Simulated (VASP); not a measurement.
Calculation: PBE GGA, VASP's PBE PAW potentials (set 64) (plane waves; VASP).

A VASP calculation is set up with these files.

INCAR:
```
! general
SYSTEM =K2S
PREC   =Accurate
ENCUT  =480
LREAL  =.False.
LASPH  =.True.

! electronic loop
EDIFF  =1E-7
NELM   =100
ALGO   =Normal

! smearing
ISMEAR =0
SIGMA  =0.05

! functional
GGA    =PE

! ions
IBRION =2
NSW    =40
ISIF   =3
EDIFFG =-0.01
PSTRESS=10

! output
LWAVE  =.False.
LCHARG =.False.
```

KPOINTS:
```
Regular mesh
0
G
  6 6 6
```

POSCAR:
```
K2S
1
    0.0000000000     3.7297298228     3.7297298228
    3.7297298228     0.0000000000     3.7297298228
    3.7297298228     3.7297298228    -0.0000000000
K S
2 1
Direct
  0.2500000000   0.2500000000   0.2500000000
  0.7500000000   0.7500000000   0.7500000000
  0.0000000000   0.0000000000   1.0000000000
```

POTCAR, in this order: K_sv S (PBE.64 set). Program: vasp_std.

The resulting files:

OSZICAR:
```
       N       E                     dE             d eps       ncg     rms          rms(c)
DAV:   1     0.149687998729E+03    0.14969E+03   -0.10628E+04   512   0.121E+03
DAV:   2     0.282409073687E+01   -0.14686E+03   -0.14396E+03   560   0.330E+02
DAV:   3    -0.104788425688E+02   -0.13303E+02   -0.13284E+02   920   0.757E+01
DAV:   4    -0.108597108114E+02   -0.38087E+00   -0.38076E+00   744   0.118E+01
DAV:   5    -0.108722467843E+02   -0.12536E-01   -0.12536E-01   832   0.144E+00    0.517E+00
DAV:   6    -0.948300508149E+01    0.13892E+01   -0.42454E+00   616   0.866E+00    0.454E+00
DAV:   7    -0.940304114727E+01    0.79964E-01   -0.11161E+00   640   0.386E+00    0.361E+00
DAV:   8    -0.942079096535E+01   -0.17750E-01   -0.24023E-01   584   0.211E+00    0.548E-01
DAV:   9    -0.941476384344E+01    0.60271E-02   -0.70576E-02   664   0.913E-01    0.517E-01
DAV:  10    -0.942006917303E+01   -0.53053E-02   -0.78334E-03   528   0.413E-01    0.965E-02
DAV:  11    -0.942035599624E+01   -0.28682E-03   -0.23415E-03   664   0.173E-01    0.405E-02
DAV:  12    -0.942063143423E+01   -0.27544E-03   -0.10854E-03   528   0.122E-01    0.572E-02
DAV:  13    -0.942062111659E+01    0.10318E-04   -0.95080E-05   792   0.326E-02    0.230E-02
DAV:  14    -0.942061949798E+01    0.16186E-05   -0.18824E-05   600   0.137E-02    0.236E-03
DAV:  15    -0.942061959913E+01   -0.10115E-06   -0.59253E-07   608   0.435E-03    0.313E-03
DAV:  16    -0.942061976192E+01   -0.16279E-06   -0.18093E-07   448   0.201E-03    0.116E-03
DAV:  17    -0.942061981292E+01   -0.51001E-07   -0.63122E-08   584   0.110E-03
   1 F= -.87729532E+01 E0= -.87729532E+01  d E =-.877295E+01
       N       E                     dE             d eps       ncg     rms          rms(c)
DAV:   1    -0.954278643424E+01   -0.12217E+00   -0.33056E+00   680   0.176E+01    0.245E+00
DAV:   2    -0.944101030700E+01    0.10178E+00   -0.31278E-01   720   0.487E+00    0.979E-01
DAV:   3    -0.941233220999E+01    0.28678E-01   -0.91474E-02   848   0.246E+00    0.765E-01
DAV:   4    -0.941340129814E+01   -0.10691E-02   -0.54515E-03   784   0.359E-01    0.384E-01
DAV:   5    -0.941407457038E+01   -0.67327E-03   -0.35526E-03   896   0.287E-01    0.106E-01
DAV:   6    -0.941413339021E+01   -0.58820E-04   -0.11177E-04   640   0.843E-02    0.462E-02
DAV:   7    -0.941417564953E+01   -0.42259E-04   -0.31255E-05   840   0.339E-02    0.876E-03
DAV:   8    -0.941417411323E+01    0.15363E-05   -0.18337E-06   688   0.872E-03    0.149E-03
DAV:   9    -0.941417428427E+01   -0.17104E-06   -0.95254E-07   584   0.432E-03    0.111E-03
DAV:  10    -0.941417429899E+01   -0.14726E-07   -0.11644E-07   520   0.156E-03
   2 F= -.87854899E+01 E0= -.87854899E+01  d E =-.125367E-01
       N       E                     dE             d eps       ncg     rms          rms(c)
DAV:   1    -0.944184685601E+01   -0.27673E-01   -0.92407E-01   664   0.934E+00    0.132E+00
DAV:   2    -0.941381384259E+01    0.28033E-01   -0.87579E-02   720   0.259E+00    0.523E-01
DAV:   3    -0.940563005247E+01    0.81838E-02   -0.24883E-02   872   0.129E+00    0.420E-01
DAV:   4    -0.940595107741E+01   -0.32102E-03   -0.17101E-03   800   0.193E-01    0.196E-01
DAV:   5    -0.940613668252E+01   -0.18561E-03   -0.11403E-03   928   0.172E-01    0.522E-02
DAV:   6    -0.940614550186E+01   -0.88193E-05   -0.26659E-05   632   0.389E-02    0.315E-02
DAV:   7    -0.940616460685E+01   -0.19105E-04   -0.66468E-06   648   0.178E-02    0.762E-03
DAV:   8    -0.940616298757E+01    0.16193E-05   -0.93880E-07   712   0.746E-03    0.842E-04
DAV:   9    -0.940616319883E+01   -0.21126E-06   -0.18473E-07   408   0.219E-03    0.639E-04
DAV:  10    -0.940616306243E+01    0.13640E-06   -0.24076E-08   472   0.776E-04    0.235E-04
DAV:  11    -0.940616309565E+01   -0.33219E-07   -0.97829E-09   392   0.653E-04
   3 F= -.87873348E+01 E0= -.87873348E+01  d E =-.143816E-01
```

OUTCAR:
```
------------------------ aborting loop because EDIFF is reached ----------------------------------------
  FORCE on cell =-STRESS in cart. coord.  units (eV):
  Direction    XX          YY          ZZ          XY          YZ          ZX
  --------------------------------------------------------------------------------------
  Total        0.6112718      0.6112718      0.6112718      0.0000000      0.0000000     -0.0000000
  in kB        9.8778905      9.8778905      9.8778905      0.0000000      0.0000000     -0.0000000
  external PRESSURE =      -0.1221095 kB  Pullay stress =      10.0000000 kB
  volume of cell :       99.15
      direct lattice vectors                 reciprocal lattice vectors
     0.000000000  3.673529983  3.673529983    -0.136108866  0.136108866  0.136108866
     3.673529983  0.000000000  3.673529983     0.136108866 -0.136108866  0.136108866
     3.673529983  3.673529983  0.000000000     0.136108866  0.136108866 -0.136108866
  FREE ENERGIE OF THE ION-ELECTRON SYSTEM (eV)
  ---------------------------------------------------
  free  energy   TOTEN  =        -9.4061630957 eV

  energy  without entropy=       -9.4061630957  energy(sigma->0) =       -9.40616310
  enthalpy is  TOTEN    =        -8.7873347767 eV   P V=        0.6188283190

 reached required accuracy - stopping structural energy minimisation
```
(Selected blocks of OUTCAR.)

### CONTCAR
```
K2S
   1.00000000000000
     0.0000000000000000    3.6735299827364201    3.6735299827364201
     3.6735299827364201    0.0000000000000000    3.6735299827364201
     3.6735299827364201    3.6735299827364201    0.0000000000000000
  K               S
     2     1
Direct
     0.2500000000000000    0.2500000000000000    0.2500000000000000
     0.7500000000000000    0.7500000000000000    0.7500000000000000
     0.0000000000000000    0.0000000000000000    0.0000000000000000
```

File OUTCAR:
```
 val. band max:       -0.2667631629   @ k =   0.5000   0.5000   0.0000

 cond. band min:       2.1732484481   @ k =   0.0000   0.0000   0.0000


 Fermi energy:        -0.0178682620

 k-point     1 :       0.0000    0.0000    0.0000
  band No.  band energies     occupation
      1     -29.4435      2.00000
      2     -29.3531      2.00000
      3     -13.0449      2.00000
      4     -13.0449      2.00000
      5     -13.0449      2.00000
      6     -12.7917      2.00000
      7     -12.7917      2.00000
      8     -12.7917      2.00000
      9      -9.9014      2.00000
     10      -0.4841      2.00000
     11      -0.4841      2.00000
     12      -0.4841      2.00000
     13       2.1732      0.00000
     14       5.2019      0.00000
     15       5.2019      0.00000
     16       7.2869      0.00000

 k-point     2 :       0.1667    0.0000    0.0000
  band No.  band energies     occupation
      1     -29.4371      2.00000
      2     -29.3589      2.00000
      3     -13.0391      2.00000
      4     -13.0303      2.00000
      5     -13.0303      2.00000
      6     -12.8388      2.00000
      7     -12.8109      2.00000
      8     -12.8109      2.00000
      9      -9.8428      2.00000
     10      -0.6570      2.00000
     11      -0.4493      2.00000
     12      -0.4493      2.00000
     13       2.7270      0.00000
     14       5.2495      0.00000
     15       5.2495      0.00000
     16       6.7140      0.00000

 k-point     3 :       0.3333    0.0000    0.0000
  band No.  band energies     occupation
      1     -29.4200      2.00000
      2     -29.3749      2.00000
      3     -13.0342      2.00000
      4     -12.9886      2.00000
      5     -12.9886      2.00000
      6     -12.9202      2.00000
      7     -12.8616      2.00000
      8     -12.8616      2.00000
      9      -9.7335      2.00000
     10      -0.8482      2.00000
     11      -0.3792      2.00000
     12      -0.3792      2.00000
     13       3.7510      0.00000
...
```

Energy and stress use the plane-wave basis of the starting cell.

The compound is K2S in the antifluorite structure. This run relaxes it under an external pressure of 1 GPa. Symmetry was kept, so distortions that lower it aren't found.
